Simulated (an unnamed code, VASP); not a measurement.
BeAs2: VASP beside the unnamed code

```
Be As
1.0
     0.00000    3.22411    3.22411
     3.22411    0.00000    3.22411
     3.22411    3.22411    0.00000
Be As
1 2
Direct
  0.75000 0.75000 0.75000
  0.25000 0.25000 0.25000
  0.00000 0.00000 0.00000
```

Alike in both runs: task relaxation of cell and atoms; functional PBE; k mesh 6 × 6 × 6; occupations gaussian, width 0.1 eV; no spin polarisation.

|  | VASP | unnamed code |
| --- | --- | --- |
| version | VASP 6.6.1 | unnamed code |
| potentials or method | VASP PAW PBE potentials, release 64 (Be, As) | scalar-relativistic, plane waves, PAW |
| plane-wave cutoff (eV) | 600 | 420 |
| valence electrons in the cell | 12 | 32 |

```tsv
	VASP	unnamed code	unnamed code less VASP
gap on the k mesh at the Fermi level, each at its own relaxed structure (eV)	none	none	-
relaxed volume (Å³/atom)	19.32	19.23	-0.085
relaxed cell length with the largest relative difference (Å)	4.344	4.337	-0.0064
energy change over the relaxation (meV/atom)	-71	-73	-1.8
```

A gap of «none» marks a metal or a gap that the smearing closes. The two sets of potentials don't hold the same shells in valence.

Cost of the runs:

|  | VASP | unnamed code |
| --- | --- | --- |
| wall time | not given | 7.3 s |
| run on | 1 core | 1 thread |
| processor | Intel Xeon 6975P-C (Granite Rapids) | Arm Neoverse V1 |
| launch command | `mpirun -np 1 vasp_std > vasp.out` | `dft run input.yaml --threads 1 --pin off --max-ram 2048MiB --backend cpu --events-out ev --progress --plain --runs-dir out` |

Each run was timed once on a shared host, so it is rough. The unnamed code's time covers its whole relaxation, of 3 steps. The unnamed code was a development build.
